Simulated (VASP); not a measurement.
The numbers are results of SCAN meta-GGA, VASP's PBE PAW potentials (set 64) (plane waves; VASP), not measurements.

VASP input:

POSCAR:
```
LiH
1.0
  0.0000000000   2.0400000000   2.0400000000
  2.0400000000   0.0000000000   2.0400000000
  2.0400000000   2.0400000000   0.0000000000
Li H
1 1
Cartesian
  0.0000000000   0.0000000000   0.0000000000
  2.0400000000   2.0400000000   2.0400000000
```

**INCAR**
```
# general
SYSTEM  = LiH
PREC    = Accurate
ENCUT   = 520
LREAL   = .FALSE.
LASPH   = .TRUE.

# electronic loop
EDIFF   = 1E-6
NELM    = 100
ALGO    = Normal
LMIXTAU = .TRUE.

# smearing
ISMEAR  = 0
SIGMA   = 0.05

# functional
METAGGA = SCAN

# ions
IBRION  = 2
NSW     = 60
ISIF    = 3
EDIFFG  = -0.01

# output
LWAVE   = .FALSE.
LCHARG  = .FALSE.
```

File KPOINTS:
```
K-points
0
G
 10 10 10
0 0 0
```

POTCAR, in this order: Li_sv H (PBE.64 set). Program: vasp_std.

Energy and stress use the plane-wave basis of the starting cell.

### Question
Estimate the energy per atom (σ→0), volume per atom, band gap (on the k-mesh).

### Answer

| Property | Result |
|---|---|
| energy per atom (σ→0) | -3.426 eV/atom |
| band gap (on the k-mesh) | 3.54 eV |
| volume per atom | 7.90 Å³/atom |

### OSZICAR
```
...
DAV:   4    -0.685194793878E+01    0.16935E-02   -0.11159E-02   564   0.908E-01    0.552E-02
DAV:   5    -0.685254893077E+01   -0.60099E-03   -0.43474E-04   600   0.250E-01    0.160E-02
DAV:   6    -0.685254716865E+01    0.17621E-05   -0.96014E-06   780   0.333E-02    0.120E-02
DAV:   7    -0.685250324974E+01    0.43919E-04   -0.22898E-05   600   0.651E-02    0.140E-03
DAV:   8    -0.685252828645E+01   -0.25037E-04   -0.80149E-06   564   0.403E-02    0.941E-04
DAV:   9    -0.685252483009E+01    0.34564E-05   -0.39664E-07   564   0.807E-03    0.116E-03
DAV:  10    -0.685252414998E+01    0.68011E-06   -0.62828E-08   300   0.280E-03
   3 F= -.68525241E+01 E0= -.68525241E+01  d E =-.940566E-02
```

The compound is LiH in the rock salt structure. This run relaxes it. Symmetry was kept, so distortions that lower it aren't found.
